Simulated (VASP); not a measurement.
These are PBE GGA, VASP's PBE PAW potentials (set 64) (plane waves; VASP) values and carry that method's errors.

A VASP calculation is set up with these files.

**KPOINTS**
```
Automatic mesh
0
Gamma
7 7 7
0 0 0
```

INCAR:
```
EDIFFG = -0.001   ! ionic stop
SYSTEM = Si
LASPH = .TRUE.
NELM = 100   ! most electronic steps
LWAVE = .FALSE.
ISIF = 2   ! forces and stress, cell fixed
PREC = Accurate
EDIFF = 1E-8   ! SCF stop (eV)
LCHARG = .FALSE.
SIGMA = 0.05   ! width (eV)
GGA = PE   ! PBE
ISMEAR = 0   ! Gaussian
IBRION = 1   ! quasi-Newton
LREAL = .FALSE.
NSW = 30
ENCUT = 400   ! plane-wave cut-off (eV)
ALGO = Normal   ! blocked Davidson
```

**POSCAR**
```
Si
1
    0.0000000000     2.7878326276     2.7878326276
    2.7878326276     0.0000000000     2.7878326276
    2.7878326276     2.7878326276     0.0000000000
Si
2
Direct
  0.0000000000   0.0000000000   0.0000000000
  0.2500000000   0.2500000000   0.2500000000
```

POTCAR, in this order: Si (PBE.64 set). Program: vasp_std.

Output of the run:

File OSZICAR:
```
       N       E                     dE             d eps       ncg     rms          rms(c)
DAV:   1     0.349272377807E+01    0.34927E+01   -0.26256E+03   320   0.604E+02
DAV:   2    -0.106812531011E+02   -0.14174E+02   -0.13764E+02   496   0.698E+01
DAV:   3    -0.109422522587E+02   -0.26100E+00   -0.26100E+00   432   0.112E+01
DAV:   4    -0.109431848156E+02   -0.93256E-03   -0.93256E-03   520   0.727E-01
DAV:   5    -0.109431859209E+02   -0.11053E-05   -0.11053E-05   440   0.202E-02    0.440E+00
DAV:   6    -0.108485585880E+02    0.94627E-01   -0.58687E-02   392   0.126E+00    0.268E+00
DAV:   7    -0.108025920843E+02    0.45967E-01   -0.11908E-01   392   0.193E+00    0.144E-01
DAV:   8    -0.108038046677E+02   -0.12126E-02   -0.33158E-03   368   0.429E-01    0.730E-02
DAV:   9    -0.108040240905E+02   -0.21942E-03   -0.22788E-04   424   0.113E-01    0.504E-02
DAV:  10    -0.108040484796E+02   -0.24389E-04   -0.28815E-05   392   0.398E-02    0.640E-03
DAV:  11    -0.108040484521E+02    0.27536E-07   -0.49988E-07   504   0.493E-03    0.170E-03
DAV:  12    -0.108040488719E+02   -0.41982E-06   -0.61688E-07   368   0.608E-03    0.477E-04
DAV:  13    -0.108040488753E+02   -0.34025E-08   -0.18797E-09   440   0.359E-04
   1 F= -.10804049E+02 E0= -.10804049E+02  d E =-.108040E+02
```

File OUTCAR:
```
------------------------ aborting loop because EDIFF is reached ----------------------------------------
  FORCE on cell =-STRESS in cart. coord.  units (eV):
  Direction    XX          YY          ZZ          XY          YZ          ZX
  --------------------------------------------------------------------------------------
  Total       -1.2324239     -1.2324239     -1.2324239      0.0000000     -0.0000000      0.0000000
  in kB      -45.5659680    -45.5659680    -45.5659680      0.0000000     -0.0000000      0.0000000
  external PRESSURE =     -45.5659680 kB  Pullay stress =       0.0000000 kB
  volume of cell :       43.33
      direct lattice vectors                 reciprocal lattice vectors
     0.000000000  2.787832628  2.787832628    -0.179350796  0.179350796  0.179350796
     2.787832628  0.000000000  2.787832628     0.179350796 -0.179350796  0.179350796
     2.787832628  2.787832628  0.000000000     0.179350796  0.179350796 -0.179350796
 POSITION                                       TOTAL-FORCE (eV/Angst)
 -----------------------------------------------------------------------------------
      0.00000      0.00000      0.00000        -0.000000     -0.000000     -0.000000
      1.39392      1.39392      1.39392         0.000000      0.000000      0.000000
 -----------------------------------------------------------------------------------
    total drift:                                0.000000      0.000000     -0.000000
  FREE ENERGIE OF THE ION-ELECTRON SYSTEM (eV)
  ---------------------------------------------------
  free  energy   TOTEN  =       -10.8040488753 eV

  energy  without entropy=      -10.8040488753  energy(sigma->0) =      -10.80404888

 reached required accuracy - stopping structural energy minimisation
```
(Selected blocks of OUTCAR.)

The compound is Si in the diamond structure. This cell is one point of a volume scan, at 1.06 of the reference volume.
